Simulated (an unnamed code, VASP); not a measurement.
# Na14Al16Si27Sn2O89 (glassy 61SiO2-18Al2O3-16Na2O-5SnO2 (mol %)): VASP beside the unnamed code, part 2 of 2

One calculation is typed for both programs; each brings its own data sets. How far apart do they land? Of the first pair: The structure shown is the start of the unnamed-code relaxation below; VASP solves that cell, so the two are compared at the walk's first step.

VASP 6.6.1 and the unnamed code.

So far. Step 3 (VASP: single point, PBE, start cell, pair 1): The run ends at a pressure of -1.34 GPa, with forces up to 0.37 eV/Å.

### 6. VASP: single point, PBE, relaxed atoms in a fixed cell, pair 2

Level of this step: PBE; plane waves and PAW (Si, Al, Na_pv, Sn_d, O) (VASP).

The same cell, functional, mesh and smearing now go to VASP, with its own data sets.

INCAR reads:

```
SYSTEM = Na14Al16Si27Sn2O89
PREC = Accurate
ENCUT = 600
EDIFF = 1E-06
NELM = 120
ISMEAR = 0
SIGMA = 0.05
LREAL = Auto
ALGO = Normal
GGA = PE
NBANDS = 511
LORBIT = 11
LWAVE = .FALSE.
LCHARG = .FALSE.
ISIF = 2
LASPH = .TRUE.
GGA_COMPAT = .FALSE.
EFERMI = MIDGAP
```

POSCAR reads:

```
Na14Al16Si27Sn2O89
1.0
   12.8603300000     -0.0830600000     -0.0347300000
   -0.0838900000     12.6936300000      0.0005400000
   -0.0350800000      0.0005400000     12.3556600000
Si Al Na Sn O
27 16 14 2 89
Direct
    0.9674900000      0.8251500000      0.8061800000
    0.3397800000      0.5345300000      0.0698000000
    0.1527300000      0.6798600000      0.0291100000
    0.4102300000      0.4026800000      0.8681900000
    0.1242300000      0.9117900000      0.1287300000
    0.5216800000      0.1192800000      0.1870500000
    0.0674600000      0.0402300000      0.5411600000
    0.9657200000      0.4728200000      0.5373300000
    0.0506700000      0.3915700000      0.0818000000
    0.5539700000      0.8780200000      0.9787500000
    0.7776400000      0.2414100000      0.8040700000
    0.8946300000      0.2239700000      0.1588800000
    0.9635600000      0.0604000000      0.7793900000
    0.6789000000      0.1745300000      0.5742000000
    0.5346300000      0.6613800000      0.1136000000
    0.2895400000      0.9789600000      0.5025800000
    0.1842600000      0.5921600000      0.5819000000
    0.8138000000      0.7435000000      0.2375100000
    0.2383800000      0.7565900000      0.4027900000
    0.4556600000      0.7388500000      0.3325700000
    0.6664000000      0.4580700000      0.1182400000
    0.9067100000      0.0036300000      0.2087500000
    0.9136100000      0.6679500000      0.0093200000
    0.2351100000      0.2409000000      0.1192300000
    0.6070400000      0.7984900000      0.7400100000
    0.3638600000      0.9444000000      0.8511700000
    0.8147300000      0.7890800000      0.6270900000
    0.6224200000      0.9066700000      0.2872900000
    0.1170000000      0.2916600000      0.5069400000
    0.4983700000      0.0010700000      0.6555700000
[... 112 atom lines left out ...]
    0.1615700000      0.7940700000      0.0913100000
    0.9194400000      0.9468300000      0.8246900000
    0.5047900000      0.6586200000      0.2400900000
    0.0161600000      0.4591800000      0.1898200000
    0.2328300000      0.6449000000      0.4703100000
    0.9190100000      0.4699700000      0.4026700000
```

KPOINTS reads:

```
Automatic mesh
0
Gamma
1 1 1
0 0 0
```

Potentials, in the order of the species: Si, Al, Na_pv, Sn_d and O (PBE family, release 64).

On the command line:

```sh
$ export OMP_NUM_THREADS=3
$ mpirun -np 1 vasp_gam
```

What it wrote:

```text
[... set-up lines as in an earlier step ...]
 entering main loop
       N       E                     dE             d eps       ncg     rms          rms(c)
DAV:   1     0.116896608916E+05    0.11690E+05   -0.46292E+05  1022   0.195E+03
DAV:   2     0.665181124395E+03   -0.11024E+05   -0.10409E+05  1134   0.508E+02
DAV:   3    -0.109554593609E+04   -0.17607E+04   -0.17159E+04  1118   0.218E+02
DAV:   4    -0.121599375462E+04   -0.12045E+03   -0.11901E+03  1284   0.615E+01
[...]
DAV:  18    -0.106352807577E+04    0.52907E-05   -0.72717E-05  1236   0.190E-02    0.102E-02
DAV:  19    -0.106352807499E+04    0.77644E-06   -0.16055E-05  1212   0.797E-03    0.545E-03
DAV:  20    -0.106352807453E+04    0.45589E-06   -0.37194E-06  1036   0.647E-03
   1 F= -.10635281E+04 E0= -.10635281E+04  d E =0.000000E+00
```

Parts of OUTCAR (step 6):

```text
  Total      -15.5057399     -6.2281547     -6.3085291      0.0499097     -0.6893164     -0.8027591
  in kB      -12.3174568     -4.9475244     -5.0113722      0.0396473     -0.5475795     -0.6376961
  external PRESSURE =      -7.4254512 kB  Pullay stress =       0.0000000 kB

 POSITION                                       TOTAL-FORCE (eV/Angst)
[...]
9.05658      5.04413      0.02694         0.018165     -0.008308     -0.061998
      5.01533      0.16567      7.02419         0.032569      0.000673      0.029931
      8.07069      7.30837      1.16835        -0.010782      0.010455     -0.001091
      2.02418      4.31849      1.65510        -0.019488      0.014674      0.006195
      5.68847      0.24047      9.68240         0.027197      0.012659     -0.016204
      4.23990      5.75894     11.89365         0.010573     -0.006705     -0.006334
      0.32192     12.10473      5.59749        -0.007456     -0.052067     -0.040123
      2.44691      8.58575      8.38007         0.004245      0.033653      0.036927
      7.08701      8.62726      8.84743        -0.005446     -0.054754     -0.000828
      2.67615      2.27814      0.06919        -0.017541     -0.028889     -0.030273
      0.83362      5.47021     11.88999         0.022042      0.038884     -0.077266
     12.73254      0.52851      7.99798         0.010524      0.003810     -0.005734
     11.56854      3.52970      3.39134         0.014113      0.019500      0.035683
      7.20706      4.73650      1.43935        -0.022115     -0.032217     -0.033164
[...]
-----------------------------------------------------------------------------------
    total drift:                               -0.026959      0.010531     -0.024949

  FREE ENERGIE OF THE ION-ELECTRON SYSTEM (eV)
  ---------------------------------------------------
  free  energy   TOTEN  =     -1063.5280745328 eV

  energy  without entropy=    -1063.5280745328  energy(sigma->0) =    -1063.52807453

[... 1 part as in an earlier step ...]

[... 2 further parts left out ...]
[key lines of the parts left out:]
E-fermi :   3.0299
```

The run ends at a pressure of -0.74 GPa, with forces up to 0.089 eV/Å.

### 7. Differences

What differs besides the data sets and the points named for the pairs above, as far as they apply: the data sets hold 844 valence electrons in the unnamed code (on its default PAW (the set named soft_2) files) and 816 in VASP; the cutoff is 420 eV in the unnamed code and 600 eV in VASP (PREC = Accurate, projectors in real space). Total energies have different zeros and are not compared.

The two programs side by side:

```
              quantity  unnamed  VASP  difference
        pressure (GPa)   -0.63  -0.74       +0.12
gap on the k mesh (eV)   2.485  2.466      +0.019
```

Forces on 8 of the 148 atoms, those with the largest forces and the largest differences (eV/Å; atoms numbered as in POSCAR):

```
atom         unnamed x, y, z            VASP x, y, z
Si20    0.009, -0.001, 0.009  -0.020, -0.025, -0.056
Si22  -0.001, -0.002, -0.017   0.049, -0.043, -0.015
Sn58    0.007, 0.042, -0.037    0.027, 0.060, -0.048
 O83     0.003, 0.003, 0.001    0.022, 0.039, -0.077
O102    0.017, -0.007, 0.006    0.040, -0.054, 0.016
O104    -0.003, 0.002, 0.011   -0.033, -0.009, 0.078
O122   -0.002, 0.007, -0.003    0.003, -0.027, 0.084
O136     0.000, 0.001, 0.006    -0.059, 0.020, 0.023
```

The forces differ by 23 meV/Å r.m.s., where the r.m.s. force is 0.008 eV/Å in the unnamed code and 0.023 eV/Å in VASP: the atoms lie near their places of rest in the unnamed code, so a percentage would say little (all taken over all components). A gap on the mesh is an upper bound, since the band edges may lie between its points.

### 8. Outcome

```yaml
r_m_s_force_difference_single_point_pbe_start_cell_pair_1: 24 meV/Å
r_m_s_force_difference_single_point_pbe_relaxed_atoms_in_a_fixed_cell_pair_2: 23 meV/Å
```

What this shows: The r.m.s. force difference is 24 meV/Å (single point, PBE, start cell, pair 1), beyond the 12 meV/Å picked in this series as the mark of a large difference. The data sets hold unlike numbers of valence electrons (844 in the unnamed code and 816 in VASP), so part of the differences may come from the potentials. What causes the difference of the single point, PBE, start cell, pair 1 pair stays open here. What causes the difference of the single point, PBE, relaxed atoms in a fixed cell, pair 2 pair stays open here. How closely two codes agree says nothing of how well the functional describes the real material.

[Lines on the potential files, build, host, timing and source positions are cut from VASP's logs without a mark.]

[Logs are printed without paths, hosts, clocks, repeated set-up lines and the standing remarks that a program may print on its own settings, such as how far it seeks lower states.]

[Hosts, paths, dates, database ids (printed as entryN), source tags and the programs' standing remarks are cut or masked in the printed files.]

[VASP runs that did not converge can be left out without a line of their own.]
